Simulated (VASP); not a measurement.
# ZrAs (F-43m) in VASP: a series of runs

ZrAs is run at these levels: r2SCAN, PBE; tasks: single point.

All numbers are computed with VASP 6.6.1; they aren't measurements. Logs are shortened: lines on timing, memory, paths and dates and some standing lists are left out, and cuts for length are marked.

### 1 The cell of the first run

The structure is cubic, space group F-43m (No. 216). Conventional cell: a = 5.997 Å, b = 5.997 Å, c = 5.997 Å, α = 90.00°, β = 90.00°, γ = 90.00°. Within 3.4 Å of Zr (site symmetry -43m) lie 4 As at 2.60 Å. Within 3.4 Å of As (site symmetry -43m) lie 4 Zr at 2.60 Å.

### 2 Single point, r2SCAN (26.96 Å³/atom)

The input, POSCAR:

```
ZrAs
1.0
    0.0000000000      2.9984235077      2.9984235077
    2.9984235077      0.0000000000      2.9984235077
    2.9984235077      2.9984235077      0.0000000000
Zr As
1 1
Direct
    0.0000000000      0.0000000000      0.0000000000
    0.2500000000      0.2500000000      0.2500000000
```

The input, INCAR.step1:

```
PREC = Accurate
ENCUT = 550
ISMEAR = 0
SIGMA = 0.05
LREAL = F
LASPH = T
NELM = 120
NBANDS = 16
GGA = PE
ALGO = Normal
EDIFF = 1E-5
LWAVE = T
LCHARG = F
GGA_COMPAT = F
```

The input, INCAR.step2:

```
PREC = Accurate
ENCUT = 550
EDIFF = 1E-6
ISMEAR = 0
SIGMA = 0.05
LREAL = F
LASPH = T
NELM = 120
ALGO = Normal
ISIF = 2
LWAVE = F
LCHARG = F
METAGGA = R2SCAN
LMIXTAU = T
NBANDS = 16
ISTART = 1
GGA_COMPAT = F
```

The input, KPOINTS:

```
Automatic mesh
0
Gamma
  10 10 10
```

Potentials or basis: VASP PAW PBE potentials, release 64 (Zr_sv, As).

Command:

```sh
$ cat potpaw_PBE.64/Zr_sv/POTCAR potpaw_PBE.64/As/POTCAR > POTCAR
$ cp INCAR.step1 INCAR
$ mpirun -np 1 vasp_std > vasp.out
$ cp INCAR.step2 INCAR
$ mpirun -np 1 vasp_std > vasp.out
```

OUTCAR:

```text
PREC = Accurate
   ENCUT = 550
   EDIFF = 1E-6
   ISMEAR = 0
   LREAL = F
   LASPH = T
   NELM = 120
   ISIF = 2
   METAGGA = R2SCAN
   ISTART = 1

 ion  position               nearest neighbor table
   1  0.000  0.000  0.000-   2 2.60   2 2.60   2 2.60   2 2.60
   2  0.250  0.250  0.250-   1 2.60   1 2.60   1 2.60   1 2.60

  LATTYP: Found a face centered cubic cell.
 ALAT       =     5.9968470154

  Lattice vectors:

 A1 = (   0.0000000000,   2.9984235077,   2.9984235077)
 A2 = (   2.9984235077,   0.0000000000,   2.9984235077)
 A3 = (   2.9984235077,   2.9984235077,   0.0000000000)

Analysis of symmetry for initial positions (statically):
=====================================================================
 Subroutine PRICEL returns:
 Original cell was already a primitive cell.

 Routine SETGRP: Setting up the symmetry group for a
 face centered cubic supercell.

 Subroutine GETGRP returns: Found 24 space group operations
 (whereof 24 operations were pure point group operations)
 out of a pool of 48 trial point group operations.

The static configuration has the point symmetry T_d .

Analysis of symmetry for dynamics (positions and initial velocities):
=====================================================================
 Subroutine PRICEL returns:
 Original cell was already a primitive cell.

 Routine SETGRP: Setting up the symmetry group for a
 face centered cubic supercell.

 Subroutine GETGRP returns: Found 24 space group operations
 (whereof 24 operations were pure point group operations)
 out of a pool of 48 trial point group operations.

The dynamic configuration has the point symmetry T_d .

 Subroutine INISYM returns: Found 24 space group operations
 (whereof 24 operations are pure point group operations),
 and found     1 'primitive' translations

----------------------------------------------------------------------------------------

                                     Primitive cell

  volume of cell :      53.9149

  direct lattice vectors                    reciprocal lattice vectors
     0.000000000  2.998423508  2.998423508    -0.166754296  0.166754296  0.166754296
     2.998423508  0.000000000  2.998423508     0.166754296 -0.166754296  0.166754296
     2.998423508  2.998423508  0.000000000     0.166754296  0.166754296 -0.166754296

  length of vectors
     4.240411190  4.240411190  4.240411190     0.288826912  0.288826912  0.288826912

  position of ions in fractional coordinates (direct lattice)
     0.000000000  0.000000000  0.000000000
     0.250000000  0.250000000  0.250000000

  ion indices of the primitive-cell ions
   primitive index   ion index
                 1           1
                 2           2

----------------------------------------------------------------------------------------

 KPOINTS: Automatic mesh

Automatic generation of k-mesh.
 Grid dimensions read from file:
 generate k-points for:   10   10   10

 Generating k-lattice:

  Cartesian coordinates                     Fractional coordinates (reciprocal lattice)
    -0.016675430  0.016675430  0.016675430     0.100000000  0.000000000  0.000000000
     0.016675430 -0.016675430  0.016675430     0.000000000  0.100000000  0.000000000
     0.016675430  0.016675430 -0.016675430     0.000000000  0.000000000  0.100000000

  Length of vectors
     0.028882691  0.028882691  0.028882691

  Shift w.r.t. Gamma in fractional coordinates (k-lattice)
     0.000000000  0.000000000  0.000000000

 Subroutine IBZKPT returns following result:
 ===========================================

 Found     47 irreducible k-points:

 Following reciprocal coordinates:
            Coordinates               Weight
  0.000000  0.000000  0.000000      1.000000
  0.100000  0.000000  0.000000      8.000000
  0.200000  0.000000  0.000000      8.000000
  0.300000  0.000000  0.000000      8.000000
  0.400000  0.000000  0.000000      8.000000
  0.500000  0.000000  0.000000      4.000000
[... 16 lines left out ...]
  0.300000  0.300000  0.000000      6.000000
  0.400000  0.300000  0.000000     24.000000
 [... further k-points ...]
   k-points           NKPTS =     47   k-points in BZ     NKDIM =     47   number of bands    NBANDS=     16
   number of dos      NEDOS =    301   number of ions     NIONS =      2
   total plane-waves  NPLWV =  32768
   dimension x,y,z NGX =    32 NGY =   32 NGZ =   32
   dimension x,y,z NGXF=    64 NGYF=   64 NGZF=   64
   ions per type =               1   1
   NGX,Y,Z   is equivalent  to a cutoff of  12.55, 12.55, 12.55 a.u.
   NGXF,Y,Z  is equivalent  to a cutoff of  25.09, 25.09, 25.09 a.u.
 SYSTEM =  unknown system
   PREC   = accura    normal or accurate (medium, high low for compatibility)
   ISTART =      1    job   : 0-new  1-cont  2-samecut
   ICHARG =      0    charge: 1-file 2-atom 10-const
   ISPIN  =      1    spin polarized calculation?
   LNONCOLLINEAR =      F non collinear calculations
   LSORBIT =      F    spin-orbit coupling
   LASPH  =      T    aspherical Exc in radial PAW
   ENCUT  =  550.0 eV  40.42 Ry    6.36 a.u.   8.11  8.11  8.11*2*pi/ulx,y,z
   NELM   =    120;   NELMIN=  2; NELMDL=  0     # of ELM steps
   EDIFF  = 0.1E-05   stopping-criterion for ELM
   LREAL  =      F    real-space projection
   EDIFFG = 0.1E-04   stopping-criterion for IOM
   NSW    =      0    number of steps for IOM
   IBRION =     -1    ionic relax: 0-MD 1-quasi-New 2-CG
   NFREE  =      0    steps in history (QN), initial steepest desc. (CG)
   ISIF   =      2    stress and relaxation
   ISYM   =      2    0-nonsym 1-usesym 2-fastsym
   POTIM  = 0.5000    time-step for ionic-motion
   TEBEG  =    0.0;   TEEND  =   0.0 temperature during run
   PSTRESS=    0.0 pullay stress
   NELECT =      17.0000    total number of electrons
   NUPDOWN=      -1.0000    fix difference up-down
   EMIN   =  10.00;   EMAX   =-10.00  energy-range for DOS
   EFERMI =   0.00;   METHOD = LEGACY
   ISMEAR =     0;   SIGMA  =   0.05  broadening in eV -4-tet -1-fermi 0-gaus
   EFERMI_NEDOS =   21; number of points for ismear=-14 and -15
   IALGO  =     38    algorithm
   IMIX   =      4    mixing-type and parameters
     AMIX     =   0.40;   BMIX     =  1.00
     AMIX_MAG =   1.60;   BMIX_MAG =  1.00
  volume/ion in A,a.u.               =      26.96       181.92
  Fermi-wavevector in a.u.,A,eV,Ry     =   1.114264  2.105654 16.892785  1.241585
  Thomas-Fermi vector in A             =   2.250857
   LORBIT       =      0    0 simple, 1 ext, 2 COOP (PROOUT), +10 PAW based schemes
   METAGGA = R2SCAN    functional components
   LHFCALC =     F    Hartree Fock is set to
   AEXX    =    0.0000 exact exchange contribution
   IVDW    =     0    specifies the selected vdW correction
   LEPSILON=     F    determine dielectric tensor
   LRPA    =     F    only Hartree local field effects (RPA)
 non-spin polarized calculation
 Gauss-broadening in eV      SIGMA  =   0.05
  energy-cutoff  :      550.00
  volume of cell :       53.91
 maximum number of plane-waves:      1596
   NGX = 17   NGY = 17   NGZ = 17

 number of electron      17.0000000 magnetization

 Free energy of the ion-electron system (eV)
  ---------------------------------------------------
  ext. energy  EPLUGINS =         0.00000000
  ---------------------------------------------------
  free energy    TOTEN  =       -38.73885024 eV

  energy without entropy =      -38.73766945  energy(sigma->0) =      -38.73825985

 E-fermi :   5.5122     XC(G=0):  -9.9949

 val. band max:        5.5108259740   @ k =   0.4000   0.2000   0.0000
 cond. band min:       5.5180672422   @ k =  -0.3000   0.3000   0.0000
 fundamental gap:      0.0072412682
 Fermi energy:         5.5121603385

 k-point     1 :       0.0000    0.0000    0.0000
  band No.  band energies     occupation
      1     -46.0332      2.00000
      2     -23.3576      2.00000
      3     -23.3576      2.00000
      4     -23.3576      2.00000
      5      -6.6205      2.00000
      6       2.0503      2.00000
[... 8 lines left out ...]
     15      13.7503      0.00000
     16      13.7503      0.00000

 k-point     2 :       0.1000    0.0000    0.0000
  band No.  band energies     occupation
      1     -46.0327      2.00000
      2     -23.3667      2.00000
      3     -23.3589      2.00000
      4     -23.3589      2.00000
      5      -6.5486      2.00000
      6       1.8976      2.00000
[... 8 lines left out ...]
     15      13.1894      0.00000
     16      13.7428      0.00000

 k-point     3 :       0.2000    0.0000    0.0000
  band No.  band energies     occupation
      1     -46.0314      2.00000
      2     -23.3906      2.00000
      3     -23.3623      2.00000
      4     -23.3623      2.00000
      5      -6.3573      2.00000
      6       1.5905      2.00000
[... 8 lines left out ...]
     15      12.3381      0.00000
     16      13.9469      0.00000

 k-point     4 :       0.3000    0.0000    0.0000
  band No.  band energies     occupation
      1     -46.0298      2.00000
      2     -23.4200      2.00000
      3     -23.3666      2.00000
      4     -23.3666      2.00000
      5      -6.1152      2.00000
      6       1.3502      2.00000
[... 8 lines left out ...]
     15      12.3217      0.00000
     16      14.4702      0.00000

 k-point     5 :       0.4000    0.0000    0.0000
  band No.  band energies     occupation
      1     -46.0286      2.00000
      2     -23.4435      2.00000
      3     -23.3701      2.00000
      4     -23.3700      2.00000
      5      -5.9152      2.00000
      6       1.2557      2.00000
[... 8 lines left out ...]
     15      13.4248      0.00000
     16      14.9442      0.00000

 k-point     6 :       0.5000    0.0000    0.0000
  band No.  band energies     occupation
      1     -46.0281      2.00000
      2     -23.4525      2.00000
      3     -23.3714      2.00000
      4     -23.3714      2.00000
      5      -5.8380      2.00000
      6       1.2452      2.00000
[... 8 lines left out ...]
     15      14.2467      0.00000
     16      15.1146      0.00000

 k-point     7 :       0.1000    0.1000    0.0000
  band No.  band energies     occupation
      1     -46.0325      2.00000
      2     -23.3670      2.00000
      3     -23.3607      2.00000
      4     -23.3607      2.00000
      5      -6.5246      2.00000
      6       1.8309      2.00000
[... 8 lines left out ...]
     15      13.1004      0.00000
     16      13.7516      0.00000

 k-point     8 :       0.2000    0.1000    0.0000
  band No.  band energies     occupation
      1     -46.0315      2.00000
      2     -23.3848      2.00000
      3     -23.3646      2.00000
      4     -23.3635      2.00000
      5      -6.3729      2.00000
      6       1.5867      2.00000
[... 8 lines left out ...]
     15      12.7266      0.00000
     16      13.6399      0.00000

 k-point     9 :       0.3000    0.1000    0.0000
  band No.  band energies     occupation
      1     -46.0300      2.00000
      2     -23.4116      2.00000
      3     -23.3690      2.00000
      4     -23.3678      2.00000
      5      -6.1471      2.00000
      6       1.3700      2.00000
[... 8 lines left out ...]
     15      12.5034      0.00000
     16      13.9684      0.00000
[... 172 lines left out ...]
 k-point    19 :       0.5000    0.2000    0.0000
  band No.  band energies     occupation
      1     -46.0275      2.00000
      2     -23.4432      2.00000
      3     -23.3880      2.00000
      4     -23.3780      2.00000
      5      -5.7495      2.00000
      6       1.3577      2.00000
[... 8 lines left out ...]
     15      13.9170      0.00000
     16      15.0317      0.00000

 k-point    20 :      -0.4000    0.2000    0.0000
  band No.  band energies     occupation
      1     -46.0274      2.00000
      2     -23.4438      2.00000
      3     -23.3921      2.00000
      4     -23.3758      2.00000
      5      -5.7337      2.00000
      6       1.5232      2.00000
[... 8 lines left out ...]
     15      13.8088      0.00000
     16      14.9192      0.00000

 k-point    21 :      -0.3000    0.2000    0.0000
  band No.  band energies     occupation
      1     -46.0281      2.00000
      2     -23.4334      2.00000
      3     -23.3905      2.00000
      4     -23.3714      2.00000
      5      -5.8418      2.00000
      6       1.4859      2.00000
[... 8 lines left out ...]
     15      12.7470      0.00000
     16      14.7473      0.00000

 k-point    22 :      -0.2000    0.2000    0.0000
  band No.  band energies     occupation
      1     -46.0293      2.00000
      2     -23.4176      2.00000
      3     -23.3822      2.00000
      4     -23.3665      2.00000
      5      -6.0313      2.00000
      6       1.4096      2.00000
[... 8 lines left out ...]
     15      12.2324      0.00000
     16      14.0880      0.00000

 k-point    23 :       0.3000    0.3000    0.0000
  band No.  band energies     occupation
      1     -46.0287      2.00000
      2     -23.4213      2.00000
      3     -23.3792      2.00000
      4     -23.3792      2.00000
      5      -5.9448      2.00000
      6       1.0435      2.00000
[... 8 lines left out ...]
     15      13.0463      0.00000
     16      15.3570      0.00000

 k-point    24 :       0.4000    0.3000    0.0000
  band No.  band energies     occupation
      1     -46.0277      2.00000
      2     -23.4351      2.00000
      3     -23.3856      2.00000
      4     -23.3830      2.00000
      5      -5.7860      2.00000
      6       1.0017      2.00000
[... 8 lines left out ...]
     15      13.2971      0.00000
     16      15.2961      0.00000

 [... further k-points ...]
[... 5 lines left out ...]
  --------------------------------------------------------------------------------------
  -------------------------------------------------------------------------------------
  Total        0.5964430      0.5964430      0.5964430      0.0000000      0.0000000      0.0000000
  in kB       17.7243618     17.7243618     17.7243618      0.0000000      0.0000000      0.0000000
  external PRESSURE =      17.7243618 kB  Pullay stress =       0.0000000 kB

 VOLUME and BASIS-vectors are now :
 -----------------------------------------------------------------------------
  energy-cutoff  :      550.00
  volume of cell :       53.91
      direct lattice vectors                 reciprocal lattice vectors
     0.000000000  2.998423508  2.998423508    -0.166754296  0.166754296  0.166754296
     2.998423508  0.000000000  2.998423508     0.166754296 -0.166754296  0.166754296
     2.998423508  2.998423508  0.000000000     0.166754296  0.166754296 -0.166754296

 POSITION                                       TOTAL-FORCE (eV/Angst)
 -----------------------------------------------------------------------------------
      0.00000      0.00000      0.00000        -0.000000     -0.000000     -0.000000
      1.49921      1.49921      1.49921         0.000000      0.000000      0.000000
 -----------------------------------------------------------------------------------
    total drift:                               -0.000000     -0.000000     -0.000000

  FREE ENERGIE OF THE ION-ELECTRON SYSTEM (eV)
  ---------------------------------------------------
  free  energy   TOTEN  =       -38.7388502447 eV

  energy  without entropy=      -38.7376694528  energy(sigma->0) =      -38.73825985
```

It took 1.9 min on 1 thread of Intel Xeon 8481C, shared host; peak memory 0.21 GiB.

Results:

* Free energy: -38.7389 eV
* Pressure: 1.8 GPa
* Band gap on the k mesh: zero (an odd number of electrons rules out a gap without spin polarisation)

Levels at points of the mesh, in eV from the Fermi level:
```
           k point  band 5  band 6  band 7  band 8  band 9  band 10  band 11  band 12
(0.00, 0.00, 0.00)  -12.13   -3.46   -3.46   -3.46    0.82     0.82     1.92     5.65
(0.50, 0.00, 0.00)  -11.35   -4.27   -3.04   -3.04    1.19     1.21     1.21     3.46
(0.50, 0.50, 0.00)  -11.09   -4.68   -2.26   -2.26   -0.77     1.45     1.76     1.97
```

Caveat: the PAW data sets were made with another functional, which shifts forces and pressure a little; an odd number of electrons without spin polarisation forces a metal; a magnetic or distorted state may lie lower.

(Part 1 of 2 ends here.)

The gap in the log of VASP goes by the Fermi energy; the results here count the filled bands.